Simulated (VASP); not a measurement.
# CuF2 (P4_2/mnm) in VASP: single point with PBE

Aim: the single point of CuF2 with PBE.

Program: VASP 6.6.1. These are calculated values, not measurements. Logs are shortened: lines on timing, memory, paths and dates and some standing lists are left out, and cuts for length are marked.

### Step 1. The cell of the first run

It takes space group P4_2/mnm (No. 136, tetragonal). The conventional cell has a = 4.687 Å, b = 4.687 Å, c = 3.081 Å, α = 90.00°, β = 90.00°, γ = 90.00°. Within 2.7 Å of Cu (site symmetry mmm) lie 6 F at 2.02 Å. Within 2.7 Å of F (site symmetry m2m) lie 3 Cu at 2.02 Å and 1 F at 2.60 Å.

### Step 2. Single point, PBE, collinear spin, ferrimagnetic start

INCAR

```
  PREC = Accurate
  ENCUT = 600
  EDIFF = 1E-6
  ISMEAR = -1
  SIGMA = 0.1
  LREAL = F
  LASPH = T
  NELM = 200
  ALGO = Normal
  ISIF = 2
  LWAVE = F
  LCHARG = F
  ISPIN = 2
  MAGMOM = 2 -2 0.6 0.6 0.6 0.6
  LORBIT = 11
  LMAXMIX = 4
  GGA = PE
  NBANDS = 38
  GGA_COMPAT = F
```

KPOINTS

```
Automatic mesh
0
Gamma
  5 5 8
```

POSCAR

```
CuF2
1.0
    4.6873235100      0.0000000000      0.0000000000
    0.0000000000      4.6873235100      0.0000000000
    0.0000000000      0.0000000000      3.0812199700
Cu F
2 4
Direct
    0.0000000000      0.0000000000      0.0000000000
    0.5000000000      0.5000000000      0.5000000000
    0.3040000000      0.3040000000      0.0000000000
    0.6960000000      0.6960000000      0.0000000000
    0.8040000000      0.1960000000      0.5000000000
    0.1960000000      0.8040000000      0.5000000000
```

Potentials or basis: VASP PAW PBE potentials, release 64 (Cu, F).

Started as:

```bash
cat potpaw_PBE.64/Cu/POTCAR potpaw_PBE.64/F/POTCAR > POTCAR
mpirun -np 1 vasp_std > vasp.out
```

OUTCAR:

```text
PREC = Accurate
   ENCUT = 600
   EDIFF = 1E-6
   ISMEAR = -1
   LREAL = F
   LASPH = T
   NELM = 200
   ISIF = 2
   ISPIN = 2
   LORBIT = 11
   GGA = PE

 ion  position               nearest neighbor table
   1  0.000  0.000  0.000-   3 2.02   4 2.02   5 2.02   6 2.02   5 2.02   6 2.02
   2  0.500  0.500  0.500-   5 2.02   6 2.02   3 2.02   4 2.02   3 2.02   4 2.02
   3  0.304  0.304  0.000-   1 2.02   2 2.02   2 2.02
   4  0.696  0.696  0.000-   1 2.02   2 2.02   2 2.02
   5  0.804  0.196  0.500-   2 2.02   1 2.02   1 2.02
   6  0.196  0.804  0.500-   2 2.02   1 2.02   1 2.02

  LATTYP: Found a simple tetragonal cell.
 ALAT       =     4.6873235100
 C/A-ratio  =     0.6573516770

  Lattice vectors:

 A1 = (   4.6873235100,   0.0000000000,   0.0000000000)
 A2 = (   0.0000000000,   4.6873235100,   0.0000000000)
 A3 = (   0.0000000000,   0.0000000000,   3.0812199700)

Analysis of symmetry for initial positions (statically):
=====================================================================
 Subroutine PRICEL returns:
 Original cell was already a primitive cell.

 Routine SETGRP: Setting up the symmetry group for a
 simple tetragonal supercell.

 Subroutine GETGRP returns: Found 16 space group operations
 (whereof  8 operations were pure point group operations)
 out of a pool of 16 trial point group operations.

The static configuration has the point symmetry D_2h.
 The point group associated with its full space group is D_4h.

Analysis of symmetry for dynamics (positions and initial velocities):
=====================================================================
 Subroutine PRICEL returns:
 Original cell was already a primitive cell.

 Routine SETGRP: Setting up the symmetry group for a
 simple tetragonal supercell.

 Subroutine GETGRP returns: Found 16 space group operations
 (whereof  8 operations were pure point group operations)
 out of a pool of 16 trial point group operations.

The dynamic configuration has the point symmetry D_2h.
 The point group associated with its full space group is D_4h.

Analysis of structural, dynamic, and magnetic symmetry:
=====================================================================
 Subroutine PRICEL returns:
 Original cell was already a primitive cell.

 Routine SETGRP: Setting up the symmetry group for a
 simple tetragonal supercell.

 Subroutine GETGRP returns: Found  8 space group operations
 (whereof  8 operations were pure point group operations)
 out of a pool of 16 trial point group operations.

The overall configuration has the point symmetry D_2h.

 Subroutine INISYM returns: Found  8 space group operations
 (whereof  8 operations are pure point group operations),
 and found     1 'primitive' translations

----------------------------------------------------------------------------------------

                                     Primitive cell

  volume of cell :      67.6975

  direct lattice vectors                    reciprocal lattice vectors
     4.687323510  0.000000000  0.000000000     0.213341366  0.000000000  0.000000000
     0.000000000  4.687323510  0.000000000     0.000000000  0.213341366  0.000000000
     0.000000000  0.000000000  3.081219970     0.000000000  0.000000000  0.324546774

  length of vectors
     4.687323510  4.687323510  3.081219970     0.213341366  0.213341366  0.324546774

  position of ions in fractional coordinates (direct lattice)
     0.000000000  0.000000000  0.000000000
     0.500000000  0.500000000  0.500000000
     0.304000000  0.304000000  0.000000000
     0.696000000  0.696000000  0.000000000
     0.804000000  0.196000000  0.500000000
     0.196000000  0.804000000  0.500000000

  ion indices of the primitive-cell ions
   primitive index   ion index
                 1           1
                 2           2
                 3           3
                 4           4
                 5           5
                 6           6

----------------------------------------------------------------------------------------

 KPOINTS: Automatic mesh

Automatic generation of k-mesh.
 Grid dimensions read from file:
 generate k-points for:    5    5    8
[... 45 lines left out ...]
 [... further k-points ...]
   k-points           NKPTS =     45   k-points in BZ     NKDIM =     45   number of bands    NBANDS=     38
   number of dos      NEDOS =    301   number of ions     NIONS =      6
   total plane-waves  NPLWV =  44800
   dimension x,y,z NGX =    40 NGY =   40 NGZ =   28
   dimension x,y,z NGXF=    80 NGYF=   80 NGZF=   56
   ions per type =               2   4
   NGX,Y,Z   is equivalent  to a cutoff of  14.19, 14.19, 15.11 a.u.
   NGXF,Y,Z  is equivalent  to a cutoff of  28.37, 28.37, 30.21 a.u.
 SYSTEM =  unknown system
   PREC   = accura    normal or accurate (medium, high low for compatibility)
   ISTART =      0    job   : 0-new  1-cont  2-samecut
   ICHARG =      2    charge: 1-file 2-atom 10-const
   ISPIN  =      2    spin polarized calculation?
   LNONCOLLINEAR =      F non collinear calculations
   LSORBIT =      F    spin-orbit coupling
   LASPH  =      T    aspherical Exc in radial PAW
   ENCUT  =  600.0 eV  44.10 Ry    6.64 a.u.   9.36  9.36  6.15*2*pi/ulx,y,z
   NELM   =    200;   NELMIN=  2; NELMDL= -5     # of ELM steps
   EDIFF  = 0.1E-05   stopping-criterion for ELM
   LREAL  =      F    real-space projection
   EDIFFG = 0.1E-04   stopping-criterion for IOM
   NSW    =      0    number of steps for IOM
   IBRION =     -1    ionic relax: 0-MD 1-quasi-New 2-CG
   NFREE  =      0    steps in history (QN), initial steepest desc. (CG)
   ISIF   =      2    stress and relaxation
   ISYM   =      2    0-nonsym 1-usesym 2-fastsym
   POTIM  = 0.5000    time-step for ionic-motion
   TEBEG  =    0.0;   TEEND  =   0.0 temperature during run
   PSTRESS=    0.0 pullay stress
   NELECT =      50.0000    total number of electrons
   NUPDOWN=      -1.0000    fix difference up-down
   EMIN   =  10.00;   EMAX   =-10.00  energy-range for DOS
   EFERMI =   0.00;   METHOD = LEGACY
   ISMEAR =    -1;   SIGMA  =   0.10  broadening in eV -4-tet -1-fermi 0-gaus
   EFERMI_NEDOS =   21; number of points for ismear=-14 and -15
   IALGO  =     38    algorithm
   IMIX   =      4    mixing-type and parameters
     AMIX     =   0.40;   BMIX     =  1.00
     AMIX_MAG =   1.60;   BMIX_MAG =  1.00
  volume/ion in A,a.u.               =      11.28        76.14
  Fermi-wavevector in a.u.,A,eV,Ry     =   1.479815  2.796444 29.794736  2.189851
  Thomas-Fermi vector in A             =   2.593926
   LORBIT       =     11    0 simple, 1 ext, 2 COOP (PROOUT), +10 PAW based schemes
   GGA     = PE    functional components
   LHFCALC =     F    Hartree Fock is set to
   AEXX    =    0.0000 exact exchange contribution
   IVDW    =     0    specifies the selected vdW correction
   LEPSILON=     F    determine dielectric tensor
   LRPA    =     F    only Hartree local field effects (RPA)
 spin polarized calculation
  energy-cutoff  :      600.00
  volume of cell :       67.70
 maximum number of plane-waves:      2284
 NGX is ok and might be reduce to    40
   NGX = 19   NGY = 19   NGZ = 13

 number of electron      50.0000010 magnetization       0.0007928

 number of electron      50.0000010 magnetization      -0.0000357

 Free energy of the ion-electron system (eV)
  ---------------------------------------------------
  ext. energy  EPLUGINS =         0.00000000
  ---------------------------------------------------
  free energy    TOTEN  =       -23.62682298 eV

  energy without entropy =      -23.44252797  energy(sigma->0) =      -23.53467548

 E-fermi :   1.9553     XC(G=0): -10.3729

 val. band max:        1.9529791370   @ k =   0.4000   0.4000   0.3750
 cond. band min:       1.9629124914   @ k =   0.2000   0.0000   0.3750
 fundamental gap:      0.0099333544
 Fermi energy:         1.9553346206

 spin component 1

 k-point     1 :       0.0000    0.0000    0.0000
  band No.  band energies     occupation
      1     -21.5551      1.00000
      2     -20.8141      1.00000
      3     -20.7515      1.00000
      4     -20.7441      1.00000
      5      -5.4939      1.00000
      6      -4.2177      1.00000
[... 949 lines left out ...]
     36      17.4703      0.00000
     37      18.3779      0.00000

 [... further k-points ...]

 spin component 2

 k-point     1 :       0.0000    0.0000    0.0000
  band No.  band energies     occupation
      1     -21.5551      1.00000
      2     -20.8143      1.00000
      3     -20.7515      1.00000
      4     -20.7439      1.00000
      5      -5.4939      1.00000
      6      -4.2177      1.00000
[... 949 lines left out ...]
     36      17.4610      0.00000
     37      18.3797      0.00000

 [... further k-points ...]

 [bands above 37 left out]

------------------------ aborting loop because EDIFF is reached ----------------------------------------

  FORCE on cell =-STRESS in cart. coord.  units (eV):
  Direction    XX          YY          ZZ          XY          YZ          ZX
  --------------------------------------------------------------------------------------
  -------------------------------------------------------------------------------------
  Total        1.9090712      1.9090712      2.9836390     -0.0009791      0.0000000      0.0000000
  in kB       45.1814472     45.1814472     70.6129405     -0.0231727      0.0000000      0.0000000
  external PRESSURE =      53.6586116 kB  Pullay stress =       0.0000000 kB

 VOLUME and BASIS-vectors are now :
 -----------------------------------------------------------------------------
  energy-cutoff  :      600.00
  volume of cell :       67.70
      direct lattice vectors                 reciprocal lattice vectors
     4.687323510  0.000000000  0.000000000     0.213341366  0.000000000  0.000000000
     0.000000000  4.687323510  0.000000000     0.000000000  0.213341366  0.000000000
     0.000000000  0.000000000  3.081219970     0.000000000  0.000000000  0.324546774

 POSITION                                       TOTAL-FORCE (eV/Angst)
 -----------------------------------------------------------------------------------
      0.00000      0.00000      0.00000         0.000000      0.000000      0.000000
      2.34366      2.34366      1.54061         0.000000      0.000000      0.000000
      1.42495      1.42495      0.00000        -0.097025     -0.097025      0.000000
      3.26238      3.26238      0.00000         0.097025      0.097025     -0.000000
      3.76861      0.91872      1.54061        -0.096081      0.096081     -0.000000
      0.91872      3.76861      1.54061         0.096081     -0.096081      0.000000
 -----------------------------------------------------------------------------------
    total drift:                                0.000000     -0.000000     -0.000000

  FREE ENERGIE OF THE ION-ELECTRON SYSTEM (eV)
  ---------------------------------------------------
  free  energy   TOTEN  =       -23.6268229798 eV

  energy  without entropy=      -23.4425279718  energy(sigma->0) =      -23.53467548

 total charge

# of ion       s       p       d       tot
------------------------------------------
    1        0.270   0.310   9.079   9.659
    2        0.270   0.310   9.080   9.659
    3        1.736   4.337   0.000   6.073
    4        1.736   4.337   0.000   6.073
    5        1.736   4.337   0.000   6.073
    6        1.736   4.337   0.000   6.073
--------------------------------------------------
tot          7.482  17.968  18.159  43.608

 magnetization (x)

# of ion       s       p       d       tot
------------------------------------------
    1       -0.000  -0.001   0.531   0.530
    2        0.000   0.001  -0.530  -0.529
    3       -0.001  -0.036   0.000  -0.036
    4       -0.001  -0.036   0.000  -0.036
    5        0.001   0.036   0.000   0.037
    6        0.001   0.036   0.000   0.037
--------------------------------------------------
tot          0.000   0.000   0.000   0.001
```

It took 6.7 min on 1 thread of Intel Xeon Platinum 8259CL at 2.50GHz (Skylake/Cascade Lake), shared host; peak memory 0.36 GiB.

Results:

| Property | Result |
| --- | --- |
| Free energy | -23.6268 eV |
| Pressure | 5.4 GPa |
| Largest force | 0.137 eV/Å |
| Band gap on the k mesh | zero (filled and empty bands overlap) |
| Net moment | 0.00 μB per cell |
| Site moments | Cu +0.53, -0.53; F -0.04, +0.04 μB |
| Valence electrons inside the program's atomic spheres | Cu 9.66; F 6.07 |

Forces on the atoms (eV/Å):
```
Cu   0.000  0.000  0.000
Cu   0.000  0.000  0.000
F   -0.097 -0.097  0.000
F    0.097  0.097  0.000
F   -0.096  0.096  0.000
F    0.096 -0.096  0.000
```

Caveat: semilocal functionals often make such compounds metallic where correlation or magnetic order opens a gap, which also shifts bond lengths.
